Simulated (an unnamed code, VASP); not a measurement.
# MoS2: VASP beside the unnamed code, part 3 of 3

Wanted: the spread between two codes on one cell, functional and k mesh. The cell is taken from a series of runs on this material, whose earlier steps may have relaxed, scaled, displaced or heated it; both programs get it as it stands.

VASP 6.6.1 and the unnamed code.

So far: VASP: zone-centre phonons, PBEsol, pair 1; the unnamed code: zone-centre phonons, PBEsol, pair 1; Comparison; VASP: zone-centre phonons, PBEsol, pair 2; the unnamed code: zone-centre phonons, PBEsol, pair 2; Side by side.

## Step 8: VASP: zone-centre phonons, PBEsol, pair 3

Level of this step: PBEsol, no spin polarisation; plane waves and PAW (Mo_sv, S) (VASP).

Second derivatives magnify differences that forces hide, and they need a tight electronic threshold.

Contents of INCAR:

```
SYSTEM = MoS2
PREC = Accurate
ENCUT = 500
EDIFF = 1E-08
NELM = 120
ISMEAR = 0
SIGMA = 0.01
LREAL = .FALSE.
ALGO = Normal
GGA = PS
NBANDS = 19
LASPH = .TRUE.
LORBIT = 11
LWAVE = .FALSE.
LCHARG = .FALSE.
ISIF = 2
IBRION = 8
GGA_COMPAT = .FALSE.
EFERMI = MIDGAP
NELMDL = -8
KPAR = 2
```

Contents of POSCAR:

```
MoS2
1.0
    3.1406000642      0.0000000000      0.0000000000
   -1.5703000321      2.7470378331      0.0000000000
    0.0000000000      0.0000000000     30.0000000000
Mo S
1 2
Direct
    0.3337171203      0.6674342406      0.3333333333
    0.6664747732      0.3329495464      0.3850995515
    0.6664747732      0.3329495464      0.2815671150
```

Contents of KPOINTS:

```
Automatic mesh
0
Gamma
12 12 1
0 0 0
```

PAW data sets: Mo_sv and S (PBE family, release 64).

The run is started by

```sh
$ mpirun -np 2 vasp_std
```

Numbers of over 12 decimals in the logs are rounded to 6 here.

Output:

```text
[... set-up lines as in an earlier step ...]
 entering main loop
       N       E                     dE             d eps       ncg     rms          rms(c)
DAV:   1     0.148606129325E+03    0.14861E+03   -0.12800E+04  2322   0.100E+03
DAV:   2    -0.120278161192E+02   -0.16063E+03   -0.15679E+03  2322   0.215E+02
DAV:   3    -0.247411525514E+02   -0.12713E+02   -0.12665E+02  2231   0.564E+01
DAV:   4    -0.249009997375E+02   -0.15985E+00   -0.15947E+00  2144   0.715E+00
[...]
DAV:  28    -0.234212194359E+02   -0.65763E-07    0.48531E-10  1264   0.636E-05    0.354E-05
DAV:  29    -0.234212194499E+02   -0.14072E-07    0.71453E-10  1132   0.262E-05    0.159E-05
DAV:  30    -0.234212194537E+02   -0.38026E-08    0.71786E-10  1045   0.185E-05
   1 F= -.23421219E+02 E0= -.23421219E+02  d E =0.000000E+00
 Linear response reoptimize wavefunctions to high precision
DAV:   1    -0.234212194549E+02   -0.11669E-08    0.73617E-10  1182   0.107E-05
DAV:   2    -0.234212194548E+02    0.70941E-10    0.73836E-10  1147   0.360E-06
 Linear response DOF=           6
 Linear response progress:
[...]
RMM:  12    -0.916901613754E-01   -0.63527E-07    0.48785E-11  3061   0.579E-05    0.402E-06
RMM:  13    -0.916901405646E-01    0.20811E-07   -0.12527E-08  3098   0.536E-05    0.109E-06
RMM:  14    -0.916901464488E-01   -0.58842E-08   -0.19140E-08  2586   0.506E-05    0.678E-07
 first order change of Fermi-energy  -0.47788E-02
 force on displaced ion       2 direction 2 :   0.000  -9.920   0.149
 Linear response progress:
  Degree of freedom:   6/  6
       N       E                     dE             d eps       ncg     rms          rms(c)
RMM:   1    -0.174573439384E+00   -0.17457E+00   -0.12012E-01  4087   0.187E+00
RMM:   2    -0.157219586818E+00    0.17354E-01   -0.14459E-02  2776   0.603E-01    0.359E-01
RMM:   3    -0.157314735861E+00   -0.95149E-04   -0.11128E-03  2622   0.182E-01    0.264E-01
RMM:   4    -0.157517936024E+00   -0.20320E-03   -0.43601E-04  2573   0.121E-01    0.593E-02
[...]
RMM:  13    -0.157490899318E+00   -0.90984E-06   -0.45909E-08  2936   0.179E-04    0.389E-05
RMM:  14    -0.157491035755E+00   -0.13644E-06    0.27784E-08  3092   0.138E-04    0.317E-05
RMM:  15    -0.157491036696E+00   -0.94051E-09    0.19201E-09  3136   0.119E-04    0.101E-05
 first order change of Fermi-energy   0.13740E+01
 force on displaced ion       2 direction 3 :   0.000   0.148 -17.507
 Linear response finished
```

Parts of OUTCAR (step 8):

```text
  Total       -0.1777039     -0.7420707     -0.0214066      0.0000000      0.0000000      0.0000000
  in kB       -1.1000411     -4.5936442     -0.1325131      0.0000000      0.0000000      0.0000000
  external PRESSURE =      -1.9420661 kB  Pullay stress =       0.0000000 kB

 POSITION                                       TOTAL-FORCE (eV/Angst)
 -----------------------------------------------------------------------------------
      0.00000      1.83347     10.00000        -0.000000     -0.000181      0.000000
      1.57030      0.91463     11.55299         0.000000      0.000091      0.000568
      1.57030      0.91463      8.44701         0.000000      0.000091     -0.000568
 -----------------------------------------------------------------------------------
    total drift:                               -0.000000      0.000047      0.000077

[... 1 part as in an earlier step ...]

[... 1 further part left out ...]
```

## Step 9: unnamed code: zone-centre phonons, PBEsol, pair 3

The same cell, functional and mesh now go to the unnamed code, which takes its cutoff from its data sets.

The cell is taken from a series of runs on this material, whose earlier steps may have relaxed, scaled, displaced or heated it; both programs get it as it stands.

Contents of input.yaml:

```yaml
crystal:
  lattice:
    - [3.1406000642, 0.0, 0.0]
    - [-1.5703000321, 2.7470378331, 0.0]
    - [0.0, 0.0, 30.0]
  atoms:
    - { symbol: Mo, position: [0.3337171203, 0.6674342406, 0.3333333333] }
    - { symbol: S, position: [0.6664747732, 0.3329495464, 0.3850995516] }
    - { symbol: S, position: [0.6664747732, 0.3329495464, 0.2815671151] }
  periodic: [true, true, false]
kpoints:
  mp_grid: { grid: [12, 12, 1] }
hamiltonian:
  xc: pbesol
  pseudopotentials: { kind: paw, paw: { folder: soft_1 }, xc_functional: pbe }
scf:
  occupations: { method: fixed }
output:
  eigenvalues: true
phonons:
  method: dfpt
```

The run is started by

```sh
$ dft run input.yaml --threads 4 --pin off --max-ram 16384MiB --backend cpu --events-out ev --progress --plain --runs-dir out
```

Output:

```text
[...]
Crystal: 3 atoms, lattice volume = 258.820 Å³
Basis set: ecut = 420 eV, 5009 PW (Γ), exchange–correlation on 48×48×432 points (8 copies of the dense FFT grid, shifted against one another)
Bands: 17, of which v1, the nominal top of the filled ones, is band 13 counted from 1 (12 counted from 0)
Symmetry: 4 space group operations
k-points: 43 of 144 (irreducible under 2 space group operations, time reversal used)
[...]
k-point 2: bands = [... 9 lower, -8.1550, -8.0005, -7.0474, -6.2924, -3.6442, -3.3359, -3.1978, -2.4903]
  k-point 42: bands = [... 9 lower, -9.2805, -8.9277, -7.5754, -6.5393, -3.7203, -2.9997, -2.8497, -1.2357]
[...]
ASR residual: 3.854e-4 → 0.000e0 eV/Å²; symmetrization residual: 5.097e-6 eV/Å²
  ASR residual per site (eV/Å²): 3.85e-4 4.73e-5 4.73e-5
  Γ frequencies (cm⁻¹): 0.00 0.00 0.00 283.71 285.11 382.84 385.44 406.11 470.03
[...]
[key lines of the parts left out:]
SCF converged after 10 iterations
Free energy (F): -6670.170597 eV
Fermi energy:    -5.993392 eV
```

The job ended after 28 s (4 threads of Intel Xeon Platinum 8488C (Sapphire Rapids), shared host; peak memory 1.1 GiB).

## Step 10: Differences

Both answers:

| quantity | unnamed code | VASP | difference |
| --- | --- | --- | --- |
| optical mode 1 (cm⁻¹) | 283.7 | 283.6 | +0.06 % |
| optical mode 2 (cm⁻¹) | 285.1 | 284.9 | +0.08 % |
| optical mode 3 (cm⁻¹) | 382.8 | 382.6 | +0.06 % |
| optical mode 4 (cm⁻¹) | 385.4 | 385.2 | +0.06 % |
| optical mode 5 (cm⁻¹) | 406.1 | 405.8 | +0.09 % |
| optical mode 6 (cm⁻¹) | 470.0 | 470.0 | +0.01 % |

Modes are paired by rising frequency, not by their patterns, so a pair may set unlike modes beside each other; they are those without the splitting of longitudinal modes. Where the cell holds vacuum, a pressure given here is an average over it and none of the material.

## Step 11: What came out

```yaml
r_m_s_difference_of_the_optical_zone_centre_modes_each_program_s_sorted_by_frequency_zone_centre_phonons_pbesol_pair_1: 0.31 cm⁻¹
r_m_s_difference_of_the_optical_zone_centre_modes_each_program_s_sorted_by_frequency_zone_centre_phonons_pbesol_pair_2: 0.23 cm⁻¹
r_m_s_difference_of_the_optical_zone_centre_modes_each_program_s_sorted_by_frequency_zone_centre_phonons_pbesol_pair_3: 0.23 cm⁻¹
```

**Reading.** The r.m.s. difference of the optical zone-centre modes, each program's sorted by frequency is 0.31 cm⁻¹ (zone-centre phonons, PBEsol, pair 1). How closely two codes agree says nothing of how well the functional describes the real material.

[Lines on the potential files, build, host, timing and source positions are cut from VASP's logs without a mark.]

[Logs are printed without paths, hosts, clocks, repeated set-up lines and the standing remarks that a program may print on its own settings, such as how far it seeks lower states.]

[Hosts, paths, dates, database ids (printed as entryN), source tags and the programs' standing remarks are cut or masked in the printed files.]

[VASP runs that did not converge can be left out without a line of their own.]
